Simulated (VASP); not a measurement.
The cell holds one MoSe2 (2H layered) bilayer, with vacuum along c. Ionisation potential and electron affinity count from the cell's own band edges, surface states included.

```
CELL_PARAMETERS angstrom
      3.27077     0.00000     0.00000
     -1.63539     2.83257     0.00000
      0.00000     0.00000    26.20092
ATOMIC_POSITIONS crystal
  Mo 0.66667 0.33333 0.37466
  Mo 0.33333 0.66667 0.62534
  Se 0.33333 0.66667 0.43828
  Se 0.33333 0.66667 0.31112
  Se 0.66667 0.33333 0.68888
  Se 0.66667 0.33333 0.56172
```

Computed with PBEsol GGA, VASP's PBE PAW potentials (set 64) (plane waves; VASP). Settings: 400 eV cut-off, 12×12×1 Γ-centred mesh, Gaussian smearing of 0.050 eV, potentials Mo_sv Se.

Q: Predict its energy to cut it from the bulk, per area, ionisation potential, electron affinity.

A: 
The energy to cut it from the bulk, per area comes out as 4.2 meV/Å² and the ionisation potential is 5.23 eV. The electron affinity comes out as 3.96 eV.

The layers are held together mostly by dispersion, which PBEsol lacks, so the energy to cut the sheet from the bulk is too low at this level.
